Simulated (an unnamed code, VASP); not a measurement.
# ZrSeS in two plane-wave programs

One calculation is typed for both programs; each brings its own data sets. How far apart do they land? The cell is taken from a series of runs on this material, whose earlier steps may have relaxed, scaled, displaced or heated it; both programs get it as it stands.

Method: plane waves, with VASP 6.6.1 beside it; PBEsol, in the unnamed code.

### 1. Set-up

The cell holds 3 atoms: 1 Zr, 1 S and 1 Se. Its edges and angles: a = 3.685 Å, b = 3.713 Å, c = 30.000 Å, α = 90.0°, β = 90.0°, γ = 119.8°. Vacuum lies along c.

### 2. The unnamed code: zone-centre phonons, PBEsol

The unnamed code runs on its PAW soft_1 files.

Second derivatives magnify differences that forces hide, and they need a tight electronic threshold.

input.yaml

```yaml
crystal:
  lattice:
    - [3.685334151, 0.0, 0.0]
    - [-1.8426670755, 3.2235089262, 0.0]
    - [0.0, 0.0, 30.0]
  atoms:
    - { symbol: Zr, position: [0.0001931484, 0.0003862968, 0.3349468841] }
    - { symbol: S, position: [0.3324699927, 0.6649399853, 0.3809593992] }
    - { symbol: Se, position: [0.6673368589, 0.3346737179, 0.2807603835] }
  periodic: [true, true, false]
kpoints:
  mp_grid: { grid: [12, 12, 1] }
hamiltonian:
  xc: pbesol
  pseudopotentials: { kind: paw, paw: { folder: soft_1 }, xc_functional: pbe }
scf:
  occupations: { method: fixed }
output:
  eigenvalues: true
phonons:
  method: dfpt
```

The run is started by

```bash
$ dft run input.yaml --threads 4 --pin off --max-ram 16384MiB --backend cpu --events-out ev --progress --plain --runs-dir out
```

Numbers of over 12 decimals in the logs are rounded to 6 here.

Log:

```text
zone centre: on kpoints.mp_grid the ground state, and the responses unless they are solved on pairs of k-points, stand on 43 of the mesh's 144 k-points, reduced under 2 symmetry operations, with k and −k counted as one. Each operation leaves every solved displacement unchanged or reverses it
Engine: dft, aarch64-unknown-linux-gnu
Pseudopotentials: kind: paw
Pseudopotential: Zr, paw, valence charge 12, recommended cutoff 420 eV (normal), soft_1/Zr.paw
Pseudopotential: S, paw, valence charge 6, recommended cutoff 420 eV (normal), soft_1/S.paw
Pseudopotential: Se, paw, valence charge 16, recommended cutoff 420 eV (normal), soft_1/Se.paw
Functional definition: PBEsol
  exchange = pbesol_x
  correlation = pbesol_c
Crystal: 3 atoms, lattice volume = 356.391 Å³
Basis set: ecut = 420 eV, 6997 PW (Γ), exchange–correlation on 50×50×432 points (8 copies of the dense FFT grid, shifted against one another)
Bands: 21, of which v1, the nominal top of the filled ones, is band 17 counted from 1 (16 counted from 0)
Symmetry: 2 space group operations
k-points: 43 of 144 (time reversal used)
Non-local potential: Zr, projectors of the file, l = 0: 3, l = 1: 2, l = 2: 2, l = 3: 1
Non-local potential: S, projectors of the file, l = 0: 2, l = 1: 2, l = 2: 1
Non-local potential: Se, projectors of the file, l = 0: 2, l = 1: 2, l = 2: 3, l = 3: 1
PAW form: soft (Blöchl's): semilocal exchange-correlation on the pseudo side does not see the compensation charge
PAW frozen core: Zr, regenerated for the run's functional, and the local potential with it (the file was generated under x = pbe(κ = 0.804, μ = 0.219515), c = pbe(β = 0.066725))
PAW frozen core: S, regenerated for the run's functional, and the local potential with it (the file was generated under x = pbe(κ = 0.804, μ = 0.219515), c = pbe(β = 0.066725))
PAW frozen core: Se, regenerated for the run's functional, and the local potential with it (the file was generated under x = pbe(κ = 0.804, μ = 0.219515), c = pbe(β = 0.066725))
PAW one-centre angular grid: Zr, 590 points (default); XC on 64 Gauss nodes
PAW one-centre angular grid: S, 110 points (default); XC on 64 Gauss nodes
PAW one-centre angular grid: Se, 590 points (default); XC on 64 Gauss nodes
Initial density: superposition of atomic densities (neutral atoms: chi_scale 0, normalization atom)
Initial wavefunctions: pseudopotential atomic-orbital guess
Functional: x = pbesol(κ = 0.804, μ = 0.123457), c = pbesol(β = 0.046)
SCF iter   1: F=—  HF=-10442.756447 eV  |F-HF|=—  |Δ(HF+E_count)|=         —  Δρ=1.93e-2  dr2=2.08e0  ethr=3.10e-3  ⟨swp⟩=7.2  Hψ=5201  notcnv=0  defer=81
preconditioner: auto → none  [insulator: Δε(μ)=1.245 eV  Ē_g=8.240 eV  n_scr=16 (ndim 8)  ℏωp=7.9 eV  f_vac=0.765  ε∞_Penn≈1.9]
SCF iter   2: F=—  HF=-10442.178335 eV  |F-HF|=—  |Δ(HF+E_count)|=   5.78e-1  Δρ=9.23e-3  dr2=4.33e-1  ethr=3.10e-3  ⟨swp⟩=4.5  Hψ=2571  notcnv=0  defer=83
SCF iter   3: F=—  HF=-10442.148240 eV  |F-HF|=—  |Δ(HF+E_count)|=   3.01e-2  Δρ=5.53e-3  dr2=2.81e-1  ethr=1.27e-3  ⟨swp⟩=4.1  Hψ=1783  notcnv=0  defer=86
SCF iter   4: F=—  HF=-10442.103693 eV  |F-HF|=—  |Δ(HF+E_count)|=   4.45e-2  Δρ=2.72e-3  dr2=3.75e-2  ethr=8.26e-4  ⟨swp⟩=3.1  Hψ=1373  notcnv=0  defer=86
SCF iter   5: F=—  HF=-10442.134800 eV  |F-HF|=—  |Δ(HF+E_count)|=   3.11e-2  Δρ=2.86e-3  dr2=3.52e-1  ethr=1.10e-4  ⟨swp⟩=4.7  Hψ=2013  notcnv=0  defer=86  recentre
SCF iter   6: F=—  HF=-10442.099709 eV  |F-HF|=—  |Δ(HF+E_count)|=   3.51e-2  Δρ=4.78e-4  dr2=1.52e-3  ethr=1.10e-4  ⟨swp⟩=4.0  Hψ=1714  notcnv=0  defer=86
SCF iter   7: F=—  HF=-10442.099656 eV  |F-HF|=—  |Δ(HF+E_count)|=   5.21e-5  Δρ=1.54e-4  dr2=4.47e-5  ethr=4.47e-6  ⟨swp⟩=3.4  Hψ=1913  notcnv=0  defer=86
SCF iter   8: F=—  HF=-10442.099667 eV  |F-HF|=—  |Δ(HF+E_count)|=   1.08e-5  Δρ=4.68e-5  dr2=2.96e-5  ethr=1.31e-7  ⟨swp⟩=3.2  Hψ=1991  notcnv=0  defer=86
SCF iter   9: F=—  HF=-10442.099663 eV  |F-HF|=—  |Δ(HF+E_count)|=   4.31e-6  Δρ=1.85e-5  dr2=4.42e-7  ethr=8.70e-8  ⟨swp⟩=3.6  Hψ=1842  notcnv=0  defer=86
SCF iter  10: F=—  HF=-10442.099737 eV  |F-HF|=—  |Δ(HF+E_count)|=   7.40e-5  Δρ=4.63e-6  dr2=3.65e-7  ethr=1.30e-9  ⟨swp⟩=4.1  Hψ=2191  notcnv=0  defer=84
SCF iter  11: F=—  HF=-10442.099737 eV  |F-HF|=—  |Δ(HF+E_count)|=   5.52e-8  Δρ=9.54e-7  dr2=3.80e-9  ethr=1.07e-9  ⟨swp⟩=2.3  Hψ=1263  notcnv=0  defer=84
SCF iter  12: F=—  HF=-10442.099737 eV  |F-HF|=—  |Δ(HF+E_count)|=  2.16e-10  Δρ=3.15e-7  dr2=7.18e-10  ethr=1.12e-11  ⟨swp⟩=4.2  Hψ=2282  notcnv=0  defer=84
SCF iter  13: F=—  HF=-10442.099737 eV  |F-HF|=—  |Δ(HF+E_count)|=  1.78e-10  Δρ=1.70e-7  dr2=5.76e-10  ethr=2.11e-12  ⟨swp⟩=2.7  Hψ=1461  notcnv=0  defer=84
SCF iter  14: F=—  HF=-10442.099737 eV  |F-HF|=—  |Δ(HF+E_count)|=  2.18e-11  Δρ=8.66e-8  dr2=1.02e-10  ethr=1.69e-12  ⟨swp⟩=2.5  Hψ=1149  notcnv=0  defer=83
SCF iter  15: F=-10442.099737 eV  HF=-10442.099737 eV  |F-HF|=1.82e-11  |Δ(HF+E_count)|=  3.27e-11  Δρ=3.70e-8  dr2=1.00e-11  ethr=1.00e-12  ⟨swp⟩=19.0  Hψ=7875  notcnv=0
SCF 1 converged in 15 iterations: F = -10442.099737 eV  dr2 = 1.00e-11
  greatest PAW one-centre occupation: 1.000 electrons in one spin orbital (limit 2), on the Se atom at site 2 (counted from 0), in its partial waves of l = 2
DFPT response loops at Γ: preconditioner auto → none (the input reference at scf.mixing.eps_inf says where Resta's filter doesn't serve); β = 0.50; Broyden in place of MSR1
SCF converged after 15 iterations
Free energy (F): -10442.099737 eV
Harris-Foulkes:  -10442.099737 eV  (|F-HF|=1.82e-11)
Internal energy: -10442.099737 eV  (E = F + TS)
E sigma→0 (E₀):  -10442.099737 eV
Fermi energy:    -5.798297 eV
--- Per-component energies (eV) ---
  E_band       = -1004.195327
  E_kinetic    = 532.050122
  E_local      = -56941.955906  (includes V_loc(G=0)·N_el)
  E_nonlocal   = -243.724984
  E_hartree    = 28149.401709
  E_xc         = -326.579302
  E_vxc        = -355.607550  (∫ρ·V_xc dr)
  E_paw        = -5587.927909  (= ΣΔE_a)
  E_vpaw       = -293.759893  (= ΣTr[D̂ρ^β])
  E_aug_tail   = -0.000397  (compensation charges beyond the density's cutoff)
  E_ewald      = 23975.400808
  E_core_change = 1.236122  (= ΣΔE_core)
  E_smearing   = -0.000000  (= −TS)
  E_closure    = 0.000000  (closes the sum)
  Σ components = -10442.099737   (vs F -10442.099737, Δ=0.00e0)
--- Band table (eV; the first three rows and the last of 43) ---
  k-point 0: bands = [... 13 lower, -8.7253, -7.0223, -5.8554, -5.7983, -4.6559, -4.5826, -3.7927, -1.0077]
  k-point 1: bands = [... 13 lower, -8.6876, -6.8743, -6.4014, -6.0434, -4.5627, -4.2991, -3.6467, -1.4600]
  k-point 2: bands = [... 13 lower, -8.5970, -7.4623, -6.5803, -6.4372, -4.6479, -3.8101, -3.3579, -1.8823]
  k-point 42: bands = [... 13 lower, -8.7272, -8.1961, -8.0597, -7.2617, -4.0887, -3.5364, -2.7495, -1.6132]
--- Phonons (Γ-DFPT): 9 representative perturbations + reference, on 43 of 144 k-points (Σ response iterations 45) ---
  k mesh reduced under 2 symmetry operations, with k and −k counted as one. Each operation leaves every solved displacement unchanged or reverses it
  ASR residual: 5.481e-5 → 0.000e0 eV/Å²; symmetrization residual: 4.019e-6 eV/Å²
  ASR residual per site (eV/Å²): 1.17e-5 1.23e-5 5.48e-5
  Γ frequencies (cm⁻¹): 0.00 0.00 0.00 116.31 116.82 222.12 222.42 225.82 315.94
  non-analytic LO–TO correction: not included (Born effective charges unavailable; polar crystals: no LO–TO splitting at Γ)
```

Wall time 2.1 min (4 threads of Arm Neoverse V1, shared host); peak memory 1.5 GiB.

In the SCF lines HF is the Harris–Foulkes energy and dr2 the Hartree energy of the density residual, in eV; the loop may stop once dr2 is under the threshold and the program's other checks hold. Hψ counts applications of the Hamiltonian.

(Part 1 of 3 ends here.)

[Lines on the potential files, build, host, timing and source positions are cut from VASP's logs without a mark.]

[Logs are printed without paths, hosts, clocks, repeated set-up lines and the standing remarks that a program may print on its own settings, such as how far it seeks lower states.]

[Hosts, paths, dates, database ids (printed as entryN), source tags and the programs' standing remarks are cut or masked in the printed files.]

[VASP runs that did not converge can be left out without a line of their own.]
